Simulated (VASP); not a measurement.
These are PBEsol GGA, VASP's PBE PAW potentials (set 64) (plane waves; VASP 6.6.1) values and carry that method's errors.

The input files of a VASP run:

### INCAR
```
SYSTEM = SrS
PREC = Accurate
ENCUT = 400
EDIFF = 1E-7
NELM = 100
ALGO = Normal
LREAL = .FALSE.
LASPH = .TRUE.
ISMEAR = -5
GGA = PS
LMAXMIX = 4
LWAVE = .FALSE.
LCHARG = .TRUE.
LORBIT = 11
NEDOS = 601
ISIF = 2
```

**POSCAR**
```
SrS
1
    0.0000000000     2.9884081997     2.9884081997
    2.9884081997     0.0000000000     2.9884081997
    2.9884081997     2.9884081997     0.0000000000
Sr S
1 1
Direct
  0.0000000000   0.0000000000   0.0000000000
  0.5000000000   0.5000000000   0.5000000000
```

KPOINTS:
```
K-points
0
Gamma
9 9 9
```

POTCAR, in this order: Sr_sv S (PBE.64 set). Program: vasp_std.

The resulting files:

### OUTCAR
```
 ion  position               nearest neighbor table
   1  0.000  0.000  0.000-   2 2.99   2 2.99   2 2.99   2 2.99   2 2.99   2 2.99
   2  0.500  0.500  0.500-   1 2.99   1 2.99   1 2.99   1 2.99   1 2.99   1 2.99
  LATTYP: Found a face centered cubic cell.
 ALAT       =     5.9768163994
 Subroutine PRICEL returns:
 Original cell was already a primitive cell.
 Subroutine GETGRP returns: Found 48 space group operations
The static configuration has the point symmetry O_h .
The dynamic configuration has the point symmetry O_h .
 Subroutine INISYM returns: Found 48 space group operations
 Subroutine IBZKPT returns following result:
 Found     35 irreducible k-points:

 Following reciprocal coordinates:
            Coordinates               Weight
  0.000000  0.000000  0.000000      1.000000
  0.111111  0.000000  0.000000      8.000000
  0.222222  0.000000  0.000000      8.000000
  0.333333  0.000000  0.000000      8.000000
  0.444444  0.000000  0.000000      8.000000
  0.111111  0.111111  0.000000      6.000000
  0.222222  0.111111  0.000000     24.000000
  0.333333  0.111111  0.000000     24.000000
  0.444444  0.111111  0.000000     24.000000
...
```

**OSZICAR**
```
       N       E                     dE             d eps       ncg     rms          rms(c)
DAV:   1     0.613426120225E+02    0.61343E+02   -0.65971E+03   840   0.990E+02
DAV:   2    -0.760788048247E+01   -0.68950E+02   -0.64636E+02  1088   0.195E+02
DAV:   3    -0.108242440854E+02   -0.32164E+01   -0.32005E+01  1136   0.403E+01
DAV:   4    -0.109382310201E+02   -0.11399E+00   -0.11392E+00  1296   0.722E+00
DAV:   5    -0.109395957950E+02   -0.13648E-02   -0.13646E-02  1116   0.779E-01    0.177E+01
DAV:   6    -0.105963826478E+02    0.34321E+00   -0.75621E-01  1000   0.467E+00    0.118E+01
DAV:   7    -0.105901156481E+02    0.62670E-02   -0.29112E-01  1272   0.347E+00    0.311E+00
DAV:   8    -0.105861085451E+02    0.40071E-02   -0.45102E-02  1020   0.121E+00    0.515E-01
DAV:   9    -0.105861405432E+02   -0.31998E-04   -0.17099E-03  1072   0.296E-01    0.202E-01
DAV:  10    -0.105863653312E+02   -0.22479E-03   -0.18886E-04  1004   0.110E-01    0.269E-02
DAV:  11    -0.105863741787E+02   -0.88475E-05   -0.22724E-05  1268   0.318E-02    0.123E-02
DAV:  12    -0.105863764243E+02   -0.22455E-05   -0.37683E-06  1060   0.166E-02    0.128E-02
DAV:  13    -0.105863764059E+02    0.18399E-07   -0.27445E-07  1236   0.371E-03
   1 F= -.10586376E+02 E0= -.10586376E+02  d E =0.000000E+00
```

File OUTCAR:
```
------------------------ aborting loop because EDIFF is reached ----------------------------------------
  FORCE on cell =-STRESS in cart. coord.  units (eV):
  Direction    XX          YY          ZZ          XY          YZ          ZX
  --------------------------------------------------------------------------------------
  Total        0.0020920      0.0020920      0.0020920     -0.0000000      0.0000000      0.0000000
  in kB        0.0627956      0.0627956      0.0627956     -0.0000000      0.0000000      0.0000000
  external PRESSURE =       0.0627956 kB  Pullay stress =       0.0000000 kB
  volume of cell :       53.38
      direct lattice vectors                 reciprocal lattice vectors
     0.000000000  2.988408200  2.988408200    -0.167313154  0.167313154  0.167313154
     2.988408200  0.000000000  2.988408200     0.167313154 -0.167313154  0.167313154
     2.988408200  2.988408200  0.000000000     0.167313154  0.167313154 -0.167313154
 POSITION                                       TOTAL-FORCE (eV/Angst)
 -----------------------------------------------------------------------------------
      0.00000      0.00000      0.00000         0.000000      0.000000      0.000000
      2.98841      2.98841      2.98841         0.000000      0.000000     -0.000000
 -----------------------------------------------------------------------------------
    total drift:                                0.000000      0.000000      0.000000
  FREE ENERGIE OF THE ION-ELECTRON SYSTEM (eV)
  ---------------------------------------------------
  free  energy   TOTEN  =       -10.5863764059 eV

  energy  without entropy=      -10.5863764059  energy(sigma->0) =      -10.58637641

 total charge

# of ion       s       p       d       tot
------------------------------------------
    1        2.010   5.753   0.214   7.977
    2        1.311   2.437   0.000   3.747
--------------------------------------------------
tot          3.321   8.189   0.214  11.724
```
(Selected blocks of OUTCAR.)

The compound is SrS in the rock salt structure. It was relaxed first.
